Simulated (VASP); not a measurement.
A convergence study with VASP on PbTe (rock salt): a few settings are varied, all else stays as given below, so the limit is that of these other settings. The cell's lengths are 1 % over those of the tabulated start and one atom is moved, so it is off equilibrium.

```xyz
2
Lattice="0.0000 3.2623 3.2623 3.2623 0.0000 3.2623 3.2623 3.2623 0.0000" Properties=species:S:1:pos:R:3 pbc="T T T"
Te     3.2623     3.2623     3.2623
Pb     0.0606     0.0000     0.0000
```

Method: PBEsol GGA, VASP's PBE PAW potentials (set 64) (plane waves; VASP). The last row used: 900 eV cut-off, 6×6×6 Γ-centred mesh, Gaussian smearing of 0.050 eV, potentials Te Pb.

Unless said otherwise, spin-orbit coupling is left out, though it shifts the bands of the heavy elements here. Gaps are read on the run's mesh, which can miss a band edge. Energies of different potentials or hybrids have different zeros.

```tsv
setting	E (eV/atom)	pressure (GPa)	gap on the mesh (eV)	plane waves
ENCUT = 300, POTCAR Te Pb_d	-4.1243	-1.79	0.747	869
ENCUT = 400, POTCAR Te Pb_d	-4.1237	-1.55	0.747	1283
ENCUT = 520, POTCAR Te Pb_d	-4.1237	-1.54	0.747	1893
ENCUT = 700, POTCAR Te Pb_d	-4.1238	-1.50	0.747	2954
ENCUT = 900, POTCAR Te Pb_d	-4.1238	-1.51	0.747	4279
ENCUT = 300, POTCAR Te_GW Pb_d	?	?	0.747	869
ENCUT = 400, POTCAR Te_GW Pb_d	-4.1259	-1.58	0.746	1283
ENCUT = 520, POTCAR Te_GW Pb_d	-4.1259	-1.58	0.746	1893
ENCUT = 700, POTCAR Te_GW Pb_d	-4.1260	-1.54	0.747	2954
ENCUT = 900, POTCAR Te_GW Pb_d	?	-1.54	0.747	4279
ENCUT = 300, POTCAR Te Pb	-4.1301	-1.59	0.746	869
ENCUT = 400, POTCAR Te Pb	-4.1301	-1.59	0.746	1283
ENCUT = 520, POTCAR Te Pb	-4.1302	-1.58	0.746	1893
ENCUT = 700, POTCAR Te Pb	-4.1303	-1.58	0.746	2954
ENCUT = 900, POTCAR Te Pb	-4.1303	-1.58	0.746	4279
```

Task: Fill in the missing entries.

Result: 
- ENCUT = 900, POTCAR Te_GW Pb_d, E (eV/atom): -4.1262
- ENCUT = 300, POTCAR Te_GW Pb_d, E (eV/atom): -4.1265
- ENCUT = 300, POTCAR Te_GW Pb_d, pressure (GPa): -1.83

Left out are rungs that failed or repeat a setting and relaxations that didn't move; long series are thinned to 24 rows.

The compound is PbTe in the rock salt structure. The cell was not relaxed at this level, it is distorted from the ideal structure.
